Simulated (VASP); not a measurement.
# MnAg2PbO4 (I-42m) in VASP: single point with PBE

Aim: the single point of MnAg2PbO4 with PBE.

Program: VASP 6.6.1. These are calculated values, not measurements. Logs are shortened: lines on timing, memory, paths and dates and some standing lists are left out, and cuts for length are marked.

**1. The cell of the first run**

It takes space group I-42m (No. 121, tetragonal). Conventional cell: a = 5.245 Å, b = 5.245 Å, c = 9.632 Å, α = 90.00°, β = 90.00°, γ = 90.00°. Within 3.2 Å of Pb (site symmetry -42m) lie 4 O at 2.45 Å. Ag (site symmetry -4) has 4 O at 2.37 Å within 3.1 Å. Within 2.3 Å of Mn (site symmetry -42m) lie 4 O at 1.76 Å. O (site symmetry m) has 1 Mn at 1.76 Å and 2 Ag at 2.37 Å and 1 Pb at 2.45 Å within 2.5 Å.

**2. Single point, PBE, collinear spin, ferromagnetic start**

INCAR

```
  PREC = Accurate
  ENCUT = 520
  EDIFF = 1E-6
  ISMEAR = -1
  SIGMA = 0.03
  LREAL = False
  LASPH = True
  NELM = 150
  ALGO = Normal
  ISIF = 2
  LWAVE = False
  LCHARG = True
  ISPIN = 2
  MAGMOM = 0 0 0 1.9 0 0 0 0
  LORBIT = 11
  LMAXMIX = 4
  GGA = PE
  LVHAR = True
  NBANDS = 50
  KPAR = 4
```

KPOINTS

```
Automatic mesh
0
Gamma
  8 8 8
```

POSCAR

```
MnAg2PbO4
1.0
   -2.6224189948      2.6224189948      4.8159498821
    2.6224189948     -2.6224189948      4.8159498821
    2.6224189948      2.6224189948     -4.8159498821
Pb Ag Mn O
1 2 1 4
Direct
    0.0000000000      0.0000000000      0.0000000000
    0.7500000000      0.2500000000      0.5000000000
    0.2500000000      0.7500000000      0.5000000000
    0.5000000000      0.5000000000      0.0000000000
    0.5947597489      0.5947597489      0.3933596759
    0.2014000729      0.2014000729      0.6066403241
    0.7985999271      0.4052402511      0.0000000000
    0.4052402511      0.7985999271      0.0000000000
```

Potentials or basis: VASP PAW PBE potentials, release 64 (Pb_d, Ag, Mn_pv, O).

Run with:

```console
$ cat potpaw_PBE.64/Pb_d/POTCAR potpaw_PBE.64/Ag/POTCAR potpaw_PBE.64/Mn_pv/POTCAR potpaw_PBE.64/O/POTCAR > POTCAR
$ mpirun -np 4 vasp_std > vasp.out
```

OUTCAR:

```text
PREC = Accurate
   ENCUT = 520
   EDIFF = 1E-6
   ISMEAR = -1
   LREAL = False
   LASPH = True
   NELM = 150
   ISIF = 2
   ISPIN = 2
   LORBIT = 11
   GGA = PE

 ion  position               nearest neighbor table
   1  0.000  0.000  0.000-   7 2.45   8 2.45   5 2.45   6 2.45   2 3.56   3 3.56   2 3.56   3 3.56
                             3 3.56   2 3.56   3 3.56   2 3.56
   2  0.750  0.250  0.500-   6 2.37   7 2.37   8 2.37   5 2.37   1 3.56   1 3.56   1 3.56   1 3.56

   3  0.250  0.750  0.500-   6 2.37   8 2.37   7 2.37   5 2.37   1 3.56   1 3.56   1 3.56   1 3.56

   4  0.500  0.500  0.000-   5 1.76   6 1.76   7 1.76   8 1.76
   5  0.595  0.595  0.393-   4 1.76   3 2.37   2 2.37   1 2.45
   6  0.201  0.201  0.607-   4 1.76   3 2.37   2 2.37   1 2.45
   7  0.799  0.405  0.000-   4 1.76   3 2.37   2 2.37   1 2.45
   8  0.405  0.799  0.000-   4 1.76   2 2.37   3 2.37   1 2.45

  LATTYP: Found a body centered tetragonal cell.
 ALAT       =     5.2448379896
 C/A-ratio  =     1.8364532486

  Lattice vectors:

 A1 = (  -2.6224189948,   2.6224189948,   4.8159498821)
 A2 = (   2.6224189948,  -2.6224189948,   4.8159498821)
 A3 = (   2.6224189948,   2.6224189948,  -4.8159498821)

Analysis of symmetry for initial positions (statically):
=====================================================================
 Subroutine PRICEL returns:
 Original cell was already a primitive cell.

 Routine SETGRP: Setting up the symmetry group for a
 body centered tetragonal supercell.

 Subroutine GETGRP returns: Found  8 space group operations
 (whereof  8 operations were pure point group operations)
 out of a pool of 16 trial point group operations.

The static configuration has the point symmetry D_2d.

Analysis of symmetry for dynamics (positions and initial velocities):
=====================================================================
 Subroutine PRICEL returns:
 Original cell was already a primitive cell.

 Routine SETGRP: Setting up the symmetry group for a
 body centered tetragonal supercell.

 Subroutine GETGRP returns: Found  8 space group operations
 (whereof  8 operations were pure point group operations)
 out of a pool of 16 trial point group operations.

The dynamic configuration has the point symmetry D_2d.

Analysis of structural, dynamic, and magnetic symmetry:
=====================================================================
 Subroutine PRICEL returns:
 Original cell was already a primitive cell.

 Routine SETGRP: Setting up the symmetry group for a
 body centered tetragonal supercell.

 Subroutine GETGRP returns: Found  8 space group operations
 (whereof  8 operations were pure point group operations)
 out of a pool of 16 trial point group operations.

The overall configuration has the point symmetry D_2d.

 Subroutine INISYM returns: Found  8 space group operations
 (whereof  8 operations are pure point group operations),
 and found     1 'primitive' translations

----------------------------------------------------------------------------------------

                                     Primitive cell

  volume of cell :     132.4787

  direct lattice vectors                    reciprocal lattice vectors
    -2.622418995  2.622418995  4.815949882     0.000000000  0.190663659  0.103821678
     2.622418995 -2.622418995  4.815949882     0.190663659  0.000000000  0.103821678
     2.622418995  2.622418995 -4.815949882     0.190663659  0.190663659  0.000000000

  length of vectors
     6.078448489  6.078448489  6.078448489     0.217098069  0.217098069  0.269639132

  position of ions in fractional coordinates (direct lattice)
     0.000000000  0.000000000  0.000000000
     0.750000000  0.250000000  0.500000000
     0.250000000  0.750000000  0.500000000
     0.500000000  0.500000000  0.000000000
     0.594759749  0.594759749  0.393359676
     0.201400073  0.201400073  0.606640324
     0.798599927  0.405240251  0.000000000
     0.405240251  0.798599927  0.000000000

  ion indices of the primitive-cell ions
   primitive index   ion index
                 1           1
                 2           2
                 3           3
                 4           4
                 5           5
                 6           6
                 7           7
                 8           8

----------------------------------------------------------------------------------------

 KPOINTS: Automatic mesh

Automatic generation of k-mesh.
 Grid dimensions read from file:
 generate k-points for:    8    8    8

 Generating k-lattice:

  Cartesian coordinates                     Fractional coordinates (reciprocal lattice)
     0.000000000  0.023832957  0.012977710     0.125000000  0.000000000 -0.000000000
     0.023832957  0.000000000  0.012977710     0.000000000  0.125000000 -0.000000000
     0.023832957  0.023832957  0.000000000     0.000000000  0.000000000  0.125000000

  Length of vectors
     0.027137259  0.027137259  0.033704891

  Shift w.r.t. Gamma in fractional coordinates (k-lattice)
     0.000000000  0.000000000  0.000000000

 Subroutine IBZKPT returns following result:
 ===========================================

 Found     59 irreducible k-points:

 Following reciprocal coordinates:
            Coordinates               Weight
  0.000000  0.000000  0.000000      1.000000
  0.125000  0.000000 -0.000000      8.000000
  0.250000  0.000000 -0.000000      8.000000
  0.375000  0.000000 -0.000000      8.000000
  0.500000  0.000000 -0.000000      4.000000
  0.125000  0.125000 -0.000000      8.000000
[... 16 lines left out ...]
  0.250000  0.125000  0.125000     16.000000
  0.375000  0.125000  0.125000      8.000000
 [... further k-points ...]
   k-points           NKPTS =     59   k-points in BZ     NKDIM =     59   number of bands    NBANDS=     50
   number of dos      NEDOS =    301   number of ions     NIONS =      8
   total plane-waves  NPLWV = 110592
   dimension x,y,z NGX =    48 NGY =   48 NGZ =   48
   dimension x,y,z NGXF=    96 NGYF=   96 NGZF=   96
   ions per type =               1   2   1   4
   NGX,Y,Z   is equivalent  to a cutoff of  13.13, 13.13, 13.13 a.u.
   NGXF,Y,Z  is equivalent  to a cutoff of  26.26, 26.26, 26.26 a.u.
 SYSTEM =  unknown system
   PREC   = accura    normal or accurate (medium, high low for compatibility)
   ISTART =      0    job   : 0-new  1-cont  2-samecut
   ICHARG =      2    charge: 1-file 2-atom 10-const
   ISPIN  =      2    spin polarized calculation?
   LNONCOLLINEAR =      F non collinear calculations
   LSORBIT =      F    spin-orbit coupling
   LASPH  =      T    aspherical Exc in radial PAW
   ENCUT  =  520.0 eV  38.22 Ry    6.18 a.u.  11.30 11.30 11.30*2*pi/ulx,y,z
   NELM   =    150;   NELMIN=  2; NELMDL= -5     # of ELM steps
   EDIFF  = 0.1E-05   stopping-criterion for ELM
   LREAL  =      F    real-space projection
   EDIFFG = 0.1E-04   stopping-criterion for IOM
   NSW    =      0    number of steps for IOM
   IBRION =     -1    ionic relax: 0-MD 1-quasi-New 2-CG
   NFREE  =      0    steps in history (QN), initial steepest desc. (CG)
   ISIF   =      2    stress and relaxation
   ISYM   =      2    0-nonsym 1-usesym 2-fastsym
   POTIM  = 0.5000    time-step for ionic-motion
   TEBEG  =    0.0;   TEEND  =   0.0 temperature during run
   PSTRESS=    0.0 pullay stress
   NELECT =      73.0000    total number of electrons
   NUPDOWN=      -1.0000    fix difference up-down
   EMIN   =  10.00;   EMAX   =-10.00  energy-range for DOS
   EFERMI =   0.00;   METHOD = LEGACY
   ISMEAR =    -1;   SIGMA  =   0.03  broadening in eV -4-tet -1-fermi 0-gaus
   EFERMI_NEDOS =   21; number of points for ismear=-14 and -15
   IALGO  =     38    algorithm
   IMIX   =      4    mixing-type and parameters
     AMIX     =   0.40;   BMIX     =  1.00
     AMIX_MAG =   1.60;   BMIX_MAG =  1.00
  volume/ion in A,a.u.               =      16.56       111.75
  Fermi-wavevector in a.u.,A,eV,Ry     =   1.342148  2.536292 24.509008  1.801361
  Thomas-Fermi vector in A             =   2.470325
   LORBIT       =     11    0 simple, 1 ext, 2 COOP (PROOUT), +10 PAW based schemes
   GGA     = PE    functional components
   LHFCALC =     F    Hartree Fock is set to
   AEXX    =    0.0000 exact exchange contribution
   IVDW    =     0    specifies the selected vdW correction
   LEPSILON=     F    determine dielectric tensor
   LRPA    =     F    only Hartree local field effects (RPA)
 spin polarized calculation
  energy-cutoff  :      520.00
  volume of cell :      132.48
 maximum number of plane-waves:      3584
 NGX is ok and might be reduce to    48
   NGX = 23   NGY = 23   NGZ = 23

 number of electron      73.0000001 magnetization       2.7906362

 Free energy of the ion-electron system (eV)
  ---------------------------------------------------
  ext. energy  EPLUGINS =         0.00000000
  ---------------------------------------------------
  free energy    TOTEN  =       -44.34784987 eV

  energy without entropy =      -44.34123035  energy(sigma->0) =      -44.34454011

 E-fermi :   5.0033     XC(G=0): -10.1304

 val. band max:        4.9993303056   @ k =  -0.3750   0.5000   0.2500
 cond. band min:       5.0134857440   @ k =   0.3750   0.3750   0.1250
 fundamental gap:      0.0141554384
 Fermi energy:         5.0032977419

 spin component 1

 k-point     1 :       0.0000    0.0000    0.0000
  band No.  band energies     occupation
      1     -45.9584      1.00000
      2     -45.9583      1.00000
      3     -45.9169      1.00000
      4     -14.2811      1.00000
      5     -13.8630      1.00000
      6     -13.7736      1.00000
[... 40 lines left out ...]
     47      11.5833      0.00000
     48      12.1381      0.00000
[... 1171 lines left out ...]
     47      11.4260      0.00000
     48      12.2521      0.00000

 [... further k-points ...]

 spin component 2

 k-point     1 :       0.0000    0.0000    0.0000
  band No.  band energies     occupation
      1     -43.5165      1.00000
      2     -43.5165      1.00000
      3     -43.3733      1.00000
      4     -14.2061      1.00000
      5     -13.7881      1.00000
      6     -13.6923      1.00000
[... 40 lines left out ...]
     47      11.7229      0.00000
     48      12.2774      0.00000
[... 1171 lines left out ...]
     47      11.5975      0.00000
     48      12.4003      0.00000

 [... further k-points ...]

 [bands above 48 left out]

------------------------ aborting loop because EDIFF is reached ----------------------------------------

  FORCE on cell =-STRESS in cart. coord.  units (eV):
  Direction    XX          YY          ZZ          XY          YZ          ZX
  --------------------------------------------------------------------------------------
  -------------------------------------------------------------------------------------
  Total        0.1702396      0.1702396      0.1100267      0.0000000      0.0000000      0.0000000
  in kB        2.0588519      2.0588519      1.3306459      0.0000000      0.0000000      0.0000000
  external PRESSURE =       1.8161165 kB  Pullay stress =       0.0000000 kB

 VOLUME and BASIS-vectors are now :
 -----------------------------------------------------------------------------
  energy-cutoff  :      520.00
  volume of cell :      132.48
      direct lattice vectors                 reciprocal lattice vectors
    -2.622418995  2.622418995  4.815949882     0.000000000  0.190663659  0.103821678
     2.622418995 -2.622418995  4.815949882     0.190663659  0.000000000  0.103821678
     2.622418995  2.622418995 -4.815949882     0.190663659  0.190663659  0.000000000

 POSITION                                       TOTAL-FORCE (eV/Angst)
 -----------------------------------------------------------------------------------
      0.00000      0.00000      0.00000         0.000000      0.000000     -0.000000
      0.00000      2.62242      2.40797         0.000000      0.000000     -0.000000
      2.62242      0.00000      2.40797         0.000000      0.000000     -0.000000
      0.00000      0.00000      4.81595         0.000000      0.000000     -0.000000
      1.03155      1.03155      3.83427         0.102952      0.102952     -0.100178
      1.59087      1.59087     -0.98168        -0.102952     -0.102952     -0.100178
     -1.03155      1.03155      5.79763        -0.102952      0.102952      0.100178
      1.03155     -1.03155      5.79763         0.102952     -0.102952      0.100178
 -----------------------------------------------------------------------------------
    total drift:                                0.000005      0.000005      0.000005

  FREE ENERGIE OF THE ION-ELECTRON SYSTEM (eV)
  ---------------------------------------------------
  free  energy   TOTEN  =       -44.3478498688 eV

  energy  without entropy=      -44.3412303491  energy(sigma->0) =      -44.34454011

 total charge

# of ion       s       p       d       tot
------------------------------------------
    1        1.456   0.474   9.860  11.790
    2        0.237   0.171   9.298   9.706
    3        0.237   0.171   9.298   9.706
    4        0.416   6.472   5.112  12.000
    5        1.584   3.357   0.000   4.940
    6        1.584   3.357   0.000   4.940
    7        1.584   3.357   0.000   4.940
    8        1.584   3.357   0.000   4.940
--------------------------------------------------
tot          8.681  20.714  33.568  62.963

 magnetization (x)

# of ion       s       p       d       tot
------------------------------------------
    1       -0.006   0.088   0.001   0.083
    2        0.024   0.009   0.006   0.039
    3        0.024   0.009   0.006   0.039
    4        0.011   0.018   2.180   2.210
    5        0.007   0.017   0.000   0.024
    6        0.007   0.017   0.000   0.024
    7        0.007   0.017   0.000   0.024
    8        0.007   0.017   0.000   0.024
--------------------------------------------------
tot          0.079   0.193   2.193   2.465
```

It took 5.6 min on 4 MPI ranks of Intel Xeon Platinum 8259CL at 2.50GHz (Skylake/Cascade Lake), shared host; peak memory 0.83 GiB.

What came out:

* Free energy: -44.3478 eV
* Pressure: 0.2 GPa
* Largest force: 0.177 eV/Å
* Net moment: 2.79 μB per cell
* Site moments: Pb +0.08; Ag +0.04; Mn +2.21; O +0.02 μB
* Valence electrons inside the program's atomic spheres: Pb 11.79; Ag 9.71; Mn 12.00; O 4.94

Forces on the atoms (eV/Å):
```
Pb   0.000  0.000  0.000
Ag   0.000  0.000  0.000
Ag   0.000  0.000  0.000
Mn   0.000  0.000  0.000
O    0.103  0.103 -0.100
O   -0.103 -0.103 -0.100
O   -0.103  0.103  0.100
O    0.103 -0.103  0.100
```

Levels at points of the mesh, in eV from the Fermi level:
Spin up:
| k point | band 36 | band 37 | band 38 | band 39 | band 40 | band 41 |
| --- | --- | --- | --- | --- | --- | --- |
| (0.00, 0.00, 0.00) | -1.41 | -1.29 | 0.45 | 0.45 | 0.64 | 1.56 |
| (0.50, 0.00, 0.00) | -1.39 | -1.17 | -0.40 | 0.41 | 0.67 | 1.18 |
| (0.50, 0.50, 0.00) | -1.23 | -0.66 | -0.31 | 0.07 | 0.27 | 1.53 |
| (0.50, 0.50, 0.50) | -1.71 | -1.00 | -0.38 | 0.21 | 0.21 | 1.21 |
Spin down:
| k point | band 31 | band 32 | band 33 | band 34 | band 35 | band 36 | band 37 | band 38 | band 39 | band 40 |
| --- | --- | --- | --- | --- | --- | --- | --- | --- | --- | --- |
| (0.00, 0.00, 0.00) | -3.05 | -2.91 | -2.73 | -2.33 | -2.33 | 0.15 | 0.92 | 1.54 | 1.62 | 1.62 |
| (0.50, 0.00, 0.00) | -2.56 | -2.50 | -2.30 | -2.16 | -1.93 | 0.10 | 0.55 | 0.90 | 1.54 | 1.77 |
| (0.50, 0.50, 0.00) | -2.69 | -2.61 | -2.45 | -2.07 | -1.71 | 0.76 | 0.90 | 1.19 | 1.33 | 1.37 |
| (0.50, 0.50, 0.50) | -2.75 | -2.61 | -2.38 | -1.89 | -1.89 | -0.32 | 0.51 | 1.37 | 1.54 | 1.54 |

Caveat: spin-orbit coupling is left out, which moves the levels of the heavy elements; a cell with one magnetic atom can't hold antiferromagnetic order, which such compounds often take; semilocal functionals often make such compounds metallic where correlation or magnetic order opens a gap, which also shifts bond lengths. With open d or f shells a metallic result of PBE can be an artefact of self-interaction; +U or a hybrid may open a gap.
